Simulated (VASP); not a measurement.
Level of theory: PBEsol GGA, VASP's PBE PAW potentials (set 64) (plane waves; VASP).

The input files of a VASP run:

**POSCAR**
```
Nb2CS2
1.0
  3.2408564962   0.0000000000   0.0000000000
 -1.6204282481   2.8066641154   0.0000000000
  0.0000000000   0.0000000000   8.5939703791
Nb C S
2 1 2
Cartesian
  1.6204298685   0.9355537696   7.4082640578
 -0.0000016204   1.8711103458   1.1857063213
  0.0000000000   0.0000000000   0.0000000000
  1.6204298685   0.9355537696   2.8194415719
 -0.0000016204   1.8711103458   5.7745288072
```

KPOINTS:
```
Automatic mesh
0
Gamma
10 10 4
0 0 0
```

**INCAR**
```
SYSTEM = Nb2CS2
PREC = Accurate
ENCUT = 520
EDIFF = 1E-6
NELM = 100
ALGO = Normal
LREAL = .FALSE.
LASPH = .TRUE.
ISMEAR = 1
SIGMA = 0.1
GGA = PS
LMAXMIX = 4
LWAVE = .FALSE.
LCHARG = .FALSE.
IBRION = 2
ISIF = 3
NSW = 60
EDIFFG = -0.02
```

POTCAR, in this order: Nb_sv C S (PBE.64 set). Program: vasp_std.

What VASP printed:

File OSZICAR:
```
       N       E                     dE             d eps       ncg     rms          rms(c)
DAV:   1     0.433181178902E+03    0.43318E+03   -0.22872E+04  2500   0.167E+03
DAV:   2    -0.852406789720E+01   -0.44171E+03   -0.43644E+03  3100   0.597E+02
DAV:   3    -0.481712798243E+02   -0.39647E+02   -0.39094E+02  4608   0.135E+02
DAV:   4    -0.504393466420E+02   -0.22681E+01   -0.22628E+01  3896   0.275E+01
DAV:   5    -0.505530509757E+02   -0.11370E+00   -0.11365E+00  4424   0.593E+00    0.181E+01
DAV:   6    -0.454172408185E+02    0.51358E+01   -0.35197E+01  3744   0.344E+01    0.841E+00
DAV:   7    -0.452547813675E+02    0.16246E+00   -0.28007E+00  4352   0.100E+01    0.413E+00
DAV:   8    -0.452373043680E+02    0.17477E-01   -0.30699E-01  3816   0.380E+00    0.191E+00
DAV:   9    -0.452304681563E+02    0.68362E-02   -0.82215E-02  3704   0.184E+00    0.518E-01
DAV:  10    -0.452312103460E+02   -0.74219E-03   -0.20748E-02  4048   0.874E-01    0.364E-01
DAV:  11    -0.452310366233E+02    0.17372E-03   -0.55468E-03  3664   0.476E-01    0.731E-02
DAV:  12    -0.452309594547E+02    0.77169E-04   -0.66621E-04  3528   0.172E-01    0.281E-02
DAV:  13    -0.452309747661E+02   -0.15311E-04   -0.11014E-04  3696   0.814E-02    0.161E-02
DAV:  14    -0.452309725135E+02    0.22526E-05   -0.70690E-06  3144   0.170E-02    0.945E-03
DAV:  15    -0.452309726529E+02   -0.13941E-06   -0.34577E-06  3136   0.124E-02
   1 F= -.45230973E+02 E0= -.45230145E+02  d E =-.452310E+02
```

### OUTCAR
```
------------------------ aborting loop because EDIFF is reached ----------------------------------------
  FORCE on cell =-STRESS in cart. coord.  units (eV):
  Direction    XX          YY          ZZ          XY          YZ          ZX
  --------------------------------------------------------------------------------------
  Total        0.0506389      0.0506389      0.0732004      0.0000000      0.0000000      0.0000000
  in kB        1.0378886      1.0378886      1.5003062      0.0000000      0.0000000      0.0000000
  external PRESSURE =       1.1920278 kB  Pullay stress =       0.0000000 kB
  volume of cell :       78.17
      direct lattice vectors                 reciprocal lattice vectors
     3.240856496  0.000000000  0.000000000     0.308560407  0.178147430  0.000000000
    -1.620428248  2.806664115  0.000000000     0.000000000  0.356294861  0.000000000
     0.000000000  0.000000000  8.593970379     0.000000000  0.000000000  0.116360652
  FREE ENERGIE OF THE ION-ELECTRON SYSTEM (eV)
  ---------------------------------------------------
  free  energy   TOTEN  =       -45.2309726529 eV

  energy  without entropy=      -45.2284903810  energy(sigma->0) =      -45.23014523

 reached required accuracy - stopping structural energy minimisation
```
(Selected blocks of OUTCAR.)

**OUTCAR**
```
 val. band max:        8.5983566589   @ k =   0.1000   0.1000   0.2500

 cond. band min:       8.6052434653   @ k =   0.2000   0.2000   0.0000


 Fermi energy:         8.6003848743

 k-point     1 :       0.0000    0.0000    0.0000
  band No.  band energies     occupation
      1     -46.8076      2.00000
      2     -46.7155      2.00000
      3     -23.2323      2.00000
      4     -22.7119      2.00000
      5     -22.7118      2.00000
      6     -22.6639      2.00000
      7     -22.6289      2.00000
      8     -22.6289      2.00000
      9      -5.4789      2.00000
     10      -4.7340      2.00000
     11      -2.7030      2.00000
     12       2.2089      2.00000
     13       3.9359      2.00000
     14       3.9360      2.00000
     15       4.1799      2.00000
     16       6.5603      2.00000
     17       6.5603      2.00000
     18       7.6632      2.00000
     19       7.8309      2.00000
     20       7.8310      2.00000
     21       8.1686      2.00000
     22       8.6971     -0.04284
     23       8.6972     -0.04288
     24      10.0881     -0.00000
     25      10.1274     -0.00000

 k-point     2 :       0.1000   -0.0000    0.0000
  band No.  band energies     occupation
      1     -46.8005      2.00000
      2     -46.7124      2.00000
      3     -23.2172      2.00000
      4     -22.7884      2.00000
      5     -22.7300      2.00000
      6     -22.6739      2.00000
      7     -22.6403      2.00000
      8     -22.6333      2.00000
      9      -5.3255      2.00000
     10      -4.6372      2.00000
     11      -2.6886      2.00000
     12       2.4217      2.00000
     13       3.3692      2.00000
     14       4.0282      2.00000
     15       4.7942      2.00000
     16       5.8920      2.00000
     17       6.5844      2.00000
     18       7.0476      2.00000
     19       7.4039      2.00000
     20       7.7082      2.00000
     21       7.9582      2.00000
     22       8.9642     -0.00000
     23       8.9970     -0.00000
...
```

Without a dispersion term in the relaxation, distances and binding between the weakly bound layers, chains or molecules are unreliable, and so is what depends on them.

The structure comes from a computed database's Nb2CS2 entry (P-3m1); how it stands against other phases isn't given here. It was relaxed first, which changed the volume by -11 %. The start is the result of an earlier pass.
